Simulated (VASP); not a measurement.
# NbTe2 (Fm-3m) in VASP: notebook, part 2 of 2

VASP 6.6.1. Earlier steps stand in the parts before.

## Step 4: Relaxation of cell and atoms, PBE, target pressure 20 GPa, at which the enthalpy is minimised

Contents of INCAR:

```
PREC = Accurate
ENCUT = 500
EDIFF = 1E-7
ISMEAR = -1
SIGMA = 0.1
LREAL = False
LASPH = True
NELM = 120
ALGO = Normal
ISIF = 3
LWAVE = False
LCHARG = False
GGA = PE
IBRION = 2
NSW = 80
EDIFFG = -0.03
PSTRESS = 200.0
GGA_COMPAT = False
NELMIN = 4
```

Contents of KPOINTS:

```
Automatic mesh
0
Gamma
  7 7 7
```

Contents of POSCAR:

```
NbTe2
1.0
    0.0000000000      3.3400000000      3.3400000000
    3.3400000000      0.0000000000      3.3400000000
    3.3400000000      3.3400000000      0.0000000000
Nb Te
1 2
Direct
    0.0000000000      0.0000000000      0.0000000000
    0.2500000000      0.2500000000      0.2500000000
    0.7500000000      0.7500000000      0.7500000000
```

Potentials or basis: VASP PAW PBE potentials, release 64 (Nb_sv, Te).

Command:

```
$ cat potpaw_PBE.64/Nb_sv/POTCAR potpaw_PBE.64/Te/POTCAR > POTCAR
$ mpirun -np 1 vasp_std > vasp.out
```

OUTCAR:

```text
PREC = Accurate
   ENCUT = 500
   EDIFF = 1E-7
   ISMEAR = -1
   LREAL = False
   LASPH = True
   NELM = 120
   ISIF = 3
   GGA = PE
   IBRION = 2
   NSW = 80
   EDIFFG = -0.03
   PSTRESS = 200.0
   NELMIN = 4

 ion  position               nearest neighbor table
   1  0.000  0.000  0.000-   3 2.89   3 2.89   3 2.89   2 2.89   3 2.89   2 2.89   2 2.89   2 2.89

   2  0.250  0.250  0.250-   1 2.89   1 2.89   1 2.89   1 2.89   3 3.34   3 3.34   3 3.34   3 3.34
                             3 3.34   3 3.34
   3  0.750  0.750  0.750-   1 2.89   1 2.89   1 2.89   1 2.89   2 3.34   2 3.34   2 3.34   2 3.34
                             2 3.34   2 3.34

  LATTYP: Found a face centered cubic cell.
 ALAT       =     6.6800000000

  Lattice vectors:

 A1 = (   0.0000000000,   3.3400000000,   3.3400000000)
 A2 = (   3.3400000000,   0.0000000000,   3.3400000000)
 A3 = (   3.3400000000,   3.3400000000,   0.0000000000)

Analysis of symmetry for initial positions (statically):
=====================================================================
 Subroutine PRICEL returns:
 Original cell was already a primitive cell.

 Routine SETGRP: Setting up the symmetry group for a
 face centered cubic supercell.

 Subroutine GETGRP returns: Found 48 space group operations
 (whereof 48 operations were pure point group operations)
 out of a pool of 48 trial point group operations.

The static configuration has the point symmetry O_h .

Analysis of symmetry for dynamics (positions and initial velocities):
[... 137 lines left out ...]
   LEPSILON=     F    determine dielectric tensor
   LRPA    =     F    only Hartree local field effects (RPA)
 conjugate gradient relaxation of ions
 non-spin polarized calculation
  energy-cutoff  :      500.00
  volume of cell :       74.52
 maximum number of plane-waves:      1917
   NGX = 17   NGY = 17   NGZ = 17

--------------------------------------- Ionic step        1  -------------------------------------------

 number of electron      24.9999999 magnetization

 Free energy of the ion-electron system (eV)
  ---------------------------------------------------
  ext. energy  EPLUGINS =         0.00000000
  ---------------------------------------------------
  free energy    TOTEN  =       -16.36391743 eV

  energy without entropy =      -16.19952222  energy(sigma->0) =      -16.28171982

 E-fermi :   9.1063     XC(G=0): -10.4859

 val. band max:        9.0968912417   @ k =   0.2857   0.1429   0.0000
 cond. band min:       9.1134324468   @ k =   0.4286   0.2857   0.0000
 fundamental gap:      0.0165412051
 Fermi energy:         9.1062594886

 k-point     1 :       0.0000    0.0000    0.0000
  band No.  band energies     occupation
      1     -45.9834      2.00000
      2     -22.0892      2.00000
      3     -22.0892      2.00000
      4     -22.0892      2.00000
      5      -4.5820      2.00000
      6      -0.1195      2.00000
[... 485 lines left out ...]
--------------------------------------- Ionic step        4  -------------------------------------------

 number of electron      24.9999999 magnetization

 Free energy of the ion-electron system (eV)
  ---------------------------------------------------
  ext. energy  EPLUGINS =         0.00000000
  ---------------------------------------------------
  free energy    TOTEN  =       -15.81119223 eV

  energy without entropy =      -15.65563151  energy(sigma->0) =      -15.73341187

 E-fermi :  10.3913     XC(G=0): -10.9338

 val. band max:       10.3537112491   @ k =   0.4286   0.2857   0.0000
 cond. band min:      10.3960845448   @ k =  -0.4286   0.2857   0.0000
 fundamental gap:      0.0423732957
 Fermi energy:        10.3912991357

 k-point     1 :       0.0000    0.0000    0.0000
  band No.  band energies     occupation
      1     -44.3934      2.00000
      2     -20.5613      2.00000
      3     -20.5613      2.00000
      4     -20.5613      2.00000
      5      -3.9284      2.00000
      6       1.3534      2.00000
[... 403 lines left out ...]
  energy  without entropy=      -15.6556315139  energy(sigma->0) =      -15.73341187

  enthalpy is  TOTEN    =        -7.3424766507 eV   P V=        8.4687155823

 reached required accuracy - stopping structural energy minimisation
```

Run time: 2.9 min. Hardware: 1 thread of Intel Xeon Platinum 8259CL at 2.50GHz (Skylake/Cascade Lake), shared host; peak memory 0.22 GiB.

What came out:

```yaml
Free_energy: -15.8112 eV
Relaxed_volume: 22.61 Å³/atom
Relaxed_cell: a = 4.578 Å, b = 4.578 Å, c = 4.578 Å, α = 60.00°, β = 60.00°, γ = 60.00°
Space_group_after_relaxing_to_0.1_Å: Fm-3m (No. 225)
Energy_change_on_relaxing_the_run_minimises_the_enthalpy: +184.2 meV/atom
Ionic_steps: 4
Pressure_after_relaxing: 19.9 GPa
Band_gap_on_the_k_mesh: zero (an odd number of electrons rules out a gap without spin polarisation)
```

The path:
```tsv
step	energy change (eV)	largest force (eV/Å)	pressure (GPa)	volume (Å³)
1	0.0000	0.0000	7.58	74.52
2	3.4662	0.0000	62.34	55.62
3	0.5084	0.0000	19.03	68.21
4	0.5527	0.0000	19.85	67.84
```

Final structure:
```
CELL_PARAMETERS angstrom
0.00000 3.23710 3.23710
3.23710 0.00000 3.23710
3.23710 3.23710 0.00000
ATOMIC_POSITIONS crystal
Nb 0.00000 0.00000 0.00000
Te 0.25000 0.25000 0.25000
Te 0.75000 0.75000 0.75000
```

Caveat: the cell is relaxed towards a set pressure, so the run minimises the enthalpy, not the energy; spin-orbit coupling is left out, which moves the levels of the heavy elements; an odd number of electrons without spin polarisation forces a metal; a magnetic or distorted state may lie lower.

## Step 5: Relaxation of cell and atoms, PBE, target pressure 30 GPa, at which the enthalpy is minimised

Contents of INCAR:

```
SYSTEM = NbTe2
PREC = Accurate
ENCUT = 500
EDIFF = 1E-7
ISMEAR = -1
SIGMA = 0.1
LREAL = .False.
LASPH = .True.
NELM = 120
ALGO = Normal
ISIF = 3
LWAVE = .False.
LCHARG = .False.
GGA = PE
IBRION = 2
NSW = 80
EDIFFG = -0.03
PSTRESS = 300.0
GGA_COMPAT = .False.
NELMIN = 4
```

Contents of KPOINTS:

```
Automatic mesh
0
Gamma
  7 7 7
  0 0 0
```

POSCAR is that of step 4.

Potentials or basis: VASP PAW PBE potentials, release 64 (Nb_sv, Te).

Command:

```
$ cat potpaw_PBE.64/Nb_sv/POTCAR potpaw_PBE.64/Te/POTCAR > POTCAR
$ mpirun -np 1 vasp_std > vasp.out
```

OUTCAR:

```text
SYSTEM = NbTe2
   PREC = Accurate
   ENCUT = 500
   EDIFF = 1E-7
   ISMEAR = -1
   LREAL = .False.
   LASPH = .True.
   NELM = 120
   ISIF = 3
   GGA = PE
   IBRION = 2
   NSW = 80
   EDIFFG = -0.03
   PSTRESS = 300.0
   NELMIN = 4

 ion  position               nearest neighbor table
   1  0.000  0.000  0.000-   3 2.89   3 2.89   3 2.89   2 2.89   3 2.89   2 2.89   2 2.89   2 2.89

   2  0.250  0.250  0.250-   1 2.89   1 2.89   1 2.89   1 2.89   3 3.34   3 3.34   3 3.34   3 3.34
                             3 3.34   3 3.34
   3  0.750  0.750  0.750-   1 2.89   1 2.89   1 2.89   1 2.89   2 3.34   2 3.34   2 3.34   2 3.34
                             2 3.34   2 3.34

  LATTYP: Found a face centered cubic cell.
 ALAT       =     6.6800000000

  Lattice vectors:

 A1 = (   0.0000000000,   3.3400000000,   3.3400000000)
 A2 = (   3.3400000000,   0.0000000000,   3.3400000000)
 A3 = (   3.3400000000,   3.3400000000,   0.0000000000)

Analysis of symmetry for initial positions (statically):
=====================================================================
 Subroutine PRICEL returns:
 Original cell was already a primitive cell.

 Routine SETGRP: Setting up the symmetry group for a
 face centered cubic supercell.

 Subroutine GETGRP returns: Found 48 space group operations
 (whereof 48 operations were pure point group operations)
 out of a pool of 48 trial point group operations.

The static configuration has the point symmetry O_h .

Analysis of symmetry for dynamics (positions and initial velocities):
=====================================================================
 Subroutine PRICEL returns:
 Original cell was already a primitive cell.

 Routine SETGRP: Setting up the symmetry group for a
 face centered cubic supercell.

 Subroutine GETGRP returns: Found 48 space group operations
 (whereof 48 operations were pure point group operations)
 out of a pool of 48 trial point group operations.

The dynamic configuration has the point symmetry O_h .

 Subroutine INISYM returns: Found 48 space group operations
 (whereof 48 operations are pure point group operations),
 and found     1 'primitive' translations

----------------------------------------------------------------------------------------

                                     Primitive cell

  volume of cell :      74.5194

  direct lattice vectors                    reciprocal lattice vectors
     0.000000000  3.340000000  3.340000000    -0.149700599  0.149700599  0.149700599
     3.340000000  0.000000000  3.340000000     0.149700599 -0.149700599  0.149700599
     3.340000000  3.340000000  0.000000000     0.149700599  0.149700599 -0.149700599

  length of vectors
     4.723473298  4.723473298  4.723473298     0.259289043  0.259289043  0.259289043

  position of ions in fractional coordinates (direct lattice)
     0.000000000  0.000000000  0.000000000
     0.250000000  0.250000000  0.250000000
     0.750000000  0.750000000  0.750000000

  ion indices of the primitive-cell ions
   primitive index   ion index
                 1           1
                 2           2
                 3           3

----------------------------------------------------------------------------------------

 KPOINTS: Automatic mesh

Automatic generation of k-mesh.
 Grid dimensions read from file:
 generate k-points for:    7    7    7

 Generating k-lattice:

  Cartesian coordinates                     Fractional coordinates (reciprocal lattice)
    -0.021385800  0.021385800  0.021385800     0.142857143  0.000000000  0.000000000
     0.021385800 -0.021385800  0.021385800     0.000000000  0.142857143  0.000000000
     0.021385800  0.021385800 -0.021385800     0.000000000  0.000000000  0.142857143

  Length of vectors
     0.037041292  0.037041292  0.037041292

  Shift w.r.t. Gamma in fractional coordinates (k-lattice)
     0.000000000  0.000000000  0.000000000

 Subroutine IBZKPT returns following result:
 ===========================================

 Found     20 irreducible k-points:

 Following reciprocal coordinates:
            Coordinates               Weight
  0.000000  0.000000  0.000000      1.000000
  0.142857  0.000000  0.000000      8.000000
  0.285714  0.000000  0.000000      8.000000
  0.428571  0.000000  0.000000      8.000000
  0.142857  0.142857  0.000000      6.000000
  0.285714  0.142857  0.000000     24.000000
[... 12 lines left out ...]
 -0.428571  0.428571  0.142857     24.000000
 -0.285714  0.428571  0.142857     24.000000
   k-points           NKPTS =     20   k-points in BZ     NKDIM =     20   number of bands    NBANDS=     16
   number of dos      NEDOS =    301   number of ions     NIONS =      3
   total plane-waves  NPLWV =  46656
   dimension x,y,z NGX =    36 NGY =   36 NGZ =   36
   dimension x,y,z NGXF=    72 NGYF=   72 NGZF=   72
   ions per type =               1   2
   NGX,Y,Z   is equivalent  to a cutoff of  12.67, 12.67, 12.67 a.u.
   NGXF,Y,Z  is equivalent  to a cutoff of  25.34, 25.34, 25.34 a.u.
 SYSTEM =  NbTe2
   PREC   = accura    normal or accurate (medium, high low for compatibility)
   ISTART =      0    job   : 0-new  1-cont  2-samecut
   ICHARG =      2    charge: 1-file 2-atom 10-const
   ISPIN  =      1    spin polarized calculation?
   LNONCOLLINEAR =      F non collinear calculations
   LSORBIT =      F    spin-orbit coupling
   LASPH  =      T    aspherical Exc in radial PAW
   ENCUT  =  500.0 eV  36.75 Ry    6.06 a.u.   8.61  8.61  8.61*2*pi/ulx,y,z
   NELM   =    120;   NELMIN=  4; NELMDL= -5     # of ELM steps
   EDIFF  = 0.1E-06   stopping-criterion for ELM
   LREAL  =      F    real-space projection
   EDIFFG = -.3E-01   stopping-criterion for IOM
   NSW    =     80    number of steps for IOM
   IBRION =      2    ionic relax: 0-MD 1-quasi-New 2-CG
   NFREE  =      1    steps in history (QN), initial steepest desc. (CG)
   ISIF   =      3    stress and relaxation
   ISYM   =      2    0-nonsym 1-usesym 2-fastsym
   POTIM  = 0.5000    time-step for ionic-motion
   TEBEG  =    0.0;   TEEND  =   0.0 temperature during run
   PSTRESS=  300.0 pullay stress
   NELECT =      25.0000    total number of electrons
   NUPDOWN=      -1.0000    fix difference up-down
   EMIN   =  10.00;   EMAX   =-10.00  energy-range for DOS
   EFERMI =   0.00;   METHOD = LEGACY
   ISMEAR =    -1;   SIGMA  =   0.10  broadening in eV -4-tet -1-fermi 0-gaus
   EFERMI_NEDOS =   21; number of points for ismear=-14 and -15
   IALGO  =     38    algorithm
   IMIX   =      4    mixing-type and parameters
     AMIX     =   0.40;   BMIX     =  1.00
     AMIX_MAG =   1.60;   BMIX_MAG =  1.00
  volume/ion in A,a.u.               =      24.84       167.63
  Fermi-wavevector in a.u.,A,eV,Ry     =   1.137536  2.149631 17.605768  1.293987
  Thomas-Fermi vector in A             =   2.274241
   LORBIT       =      0    0 simple, 1 ext, 2 COOP (PROOUT), +10 PAW based schemes
   GGA     = PE    functional components
   LHFCALC =     F    Hartree Fock is set to
   AEXX    =    0.0000 exact exchange contribution
   IVDW    =     0    specifies the selected vdW correction
   LEPSILON=     F    determine dielectric tensor
   LRPA    =     F    only Hartree local field effects (RPA)
 conjugate gradient relaxation of ions
 non-spin polarized calculation
  energy-cutoff  :      500.00
  volume of cell :       74.52
 maximum number of plane-waves:      1917
   NGX = 17   NGY = 17   NGZ = 17

--------------------------------------- Ionic step        1  -------------------------------------------

 number of electron      24.9999999 magnetization

 Free energy of the ion-electron system (eV)
  ---------------------------------------------------
  ext. energy  EPLUGINS =         0.00000000
  ---------------------------------------------------
  free energy    TOTEN  =       -16.36391743 eV

  energy without entropy =      -16.19952222  energy(sigma->0) =      -16.28171982

 E-fermi :   9.1063     XC(G=0): -10.4859

 val. band max:        9.0968912417   @ k =   0.2857   0.1429   0.0000
 cond. band min:       9.1134324468   @ k =   0.4286   0.2857   0.0000
 fundamental gap:      0.0165412051
 Fermi energy:         9.1062594886

 k-point     1 :       0.0000    0.0000    0.0000
  band No.  band energies     occupation
      1     -45.9834      2.00000
      2     -22.0892      2.00000
      3     -22.0892      2.00000
      4     -22.0892      2.00000
      5      -4.5820      2.00000
      6      -0.1195      2.00000
[... 8 lines left out ...]
     15      12.5048      0.00000
     16      12.5048      0.00000
[... 512 lines left out ...]
  enthalpy is  TOTEN    =        -3.2365639313 eV   P V=       12.0387739342

--------------------------------------- Ionic step        5  -------------------------------------------

 number of electron      25.0000000 magnetization

 Free energy of the ion-electron system (eV)
  ---------------------------------------------------
  ext. energy  EPLUGINS =         0.00000000
  ---------------------------------------------------
  free energy    TOTEN  =       -15.20461997 eV

  energy without entropy =      -15.05249721  energy(sigma->0) =      -15.12855859

 E-fermi :  11.2691     XC(G=0): -11.2249

 val. band max:       11.2679049590   @ k =  -0.1429   0.1429   0.0000
 cond. band min:      11.2731722849   @ k =  -0.4286   0.2857   0.1429
 fundamental gap:      0.0052673259
 Fermi energy:        11.2690811160

 k-point     1 :       0.0000    0.0000    0.0000
  band No.  band energies     occupation
      1     -43.3109      2.00000
      2     -19.5269      2.00000
      3     -19.5269      2.00000
      4     -19.5269      2.00000
      5      -3.4902      2.00000
      6       2.3590      2.00000
[... 8 lines left out ...]
     15      14.7621      0.00000
     16      14.7621      0.00000
[... 389 lines left out ...]
  FREE ENERGIE OF THE ION-ELECTRON SYSTEM (eV)
  ---------------------------------------------------
  free  energy   TOTEN  =       -15.2046199678 eV

  energy  without entropy=      -15.0524972069  energy(sigma->0) =      -15.12855859

  enthalpy is  TOTEN    =        -3.2379121954 eV   P V=       11.9667077724

 reached required accuracy - stopping structural energy minimisation
```

OSZICAR:

```text
N       E                     dE             d eps       ncg     rms          rms(c)
DAV:   1     0.189710305271E+03    0.18971E+03   -0.11388E+04   640   0.134E+03
DAV:   2    -0.480701443434E+01   -0.19452E+03   -0.19308E+03   832   0.399E+02
DAV:   3    -0.164198573213E+02   -0.11613E+02   -0.11505E+02  1104   0.774E+01
[... 65 lines left out ...]
DAV:   5    -0.152045521490E+02   -0.36357E-04   -0.13116E-04   816   0.873E-02    0.746E-02
DAV:   6    -0.152046189937E+02   -0.66845E-04   -0.12115E-04  1128   0.914E-02    0.900E-03
DAV:   7    -0.152046200248E+02   -0.10312E-05   -0.10551E-05   848   0.222E-02    0.548E-03
DAV:   8    -0.152046199094E+02    0.11543E-06   -0.45071E-07   768   0.665E-03    0.126E-03
DAV:   9    -0.152046199678E+02   -0.58400E-07   -0.16632E-07   400   0.232E-03
   5 F= -.32379122E+01 E0= -.31618508E+01  d E =-.827396E+00
```

CONTCAR:

```text
NbTe2
   1.00000000000000
     0.0000000000000000    3.1733015161808833    3.1733015161808833
     3.1733015161808833    0.0000000000000000    3.1733015161808833
     3.1733015161808833    3.1733015161808833    0.0000000000000000
  Nb              Te
     1     2
Direct
     0.0000000000000000    0.0000000000000000    0.0000000000000000
     0.2500000000000000    0.2500000000000000    0.2500000000000000
     0.7500000000000000    0.7500000000000000    0.7500000000000000

  0.00000000E+00  0.00000000E+00  0.00000000E+00
  0.00000000E+00  0.00000000E+00  0.00000000E+00
  0.00000000E+00  0.00000000E+00  0.00000000E+00
```

Wall time 3.3 min (1 thread of Intel Xeon Platinum 8259CL at 2.50GHz (Skylake/Cascade Lake), shared host); peak memory 0.22 GiB.

What came out:

| Item | Value |
| --- | --- |
| Free energy | -15.2046 eV |
| Relaxed volume | 21.30 Å³/atom |
| Relaxed cell | a = 4.488 Å, b = 4.488 Å, c = 4.488 Å, α = 60.00°, β = 60.00°, γ = 60.00° |
| Space group after relaxing (to 0.1 Å) | Fm-3m (No. 225) |
| Energy change on relaxing (the run minimises the enthalpy) | +386.4 meV/atom |
| Ionic steps | 5 |
| Pressure after relaxing | 30.0 GPa |
| Band gap on the k mesh | zero (an odd number of electrons rules out a gap without spin polarisation) |

The path:
```csv
step,energy change (eV),largest force (eV/Å),pressure (GPa),volume (Å³)
1,0.0000,0.0000,7.58,74.52
2,12.2836,0.0000,183.50,42.96
3,0.9503,0.0000,26.68,65.09
4,1.0886,0.0000,28.89,64.29
5,1.1593,0.0000,30.00,63.91
```

Final structure:
```cif
data_structure
_symmetry_space_group_name_H-M 'P 1'
_symmetry_Int_Tables_number 1
_cell_length_a 4.4877
_cell_length_b 4.4877
_cell_length_c 4.4877
_cell_angle_alpha 60.000
_cell_angle_beta 60.000
_cell_angle_gamma 60.000
_cell_volume 63.91
loop_
_atom_site_label
_atom_site_type_symbol
_atom_site_fract_x
_atom_site_fract_y
_atom_site_fract_z
_atom_site_occupancy
Nb1 Nb 0.00000 0.00000 0.00000 1
Te1 Te 0.25000 0.25000 0.25000 1
Te2 Te 0.75000 0.75000 0.75000 1
```

Caveat: the cell is relaxed towards a set pressure, so the run minimises the enthalpy, not the energy; spin-orbit coupling is left out, which moves the levels of the heavy elements; an odd number of electrons without spin polarisation forces a metal; a magnetic or distorted state may lie lower.

## Step 6: The runs side by side

```csv
cell,gap on the mesh (eV),pressure (GPa)
relaxed,none,-0.1
relaxed to 10 GPa,none,10.0
relaxed to 20 GPa,none,19.9
relaxed to 30 GPa,none,30.0
```

Alike in all rows: task relaxation of cell and atoms; level PBE; potentials or basis VASP PAW PBE potentials, release 64 (Nb_sv, Te); no spin polarisation; k mesh 7 × 7 × 7; cutoff (eV) 500; smearing fermi-dirac 0.1 eV.

Caveats: spin-orbit coupling is left out, which moves the levels of the heavy elements; an odd number of electrons without spin polarisation forces a metal; a magnetic or distorted state may lie lower; the cell is relaxed towards a set pressure, so the run minimises the enthalpy, not the energy (at least some runs).

Absolute energies hang on the potentials; compare differences alone.

The gap in the log of VASP goes by the Fermi energy; the results here count the filled bands.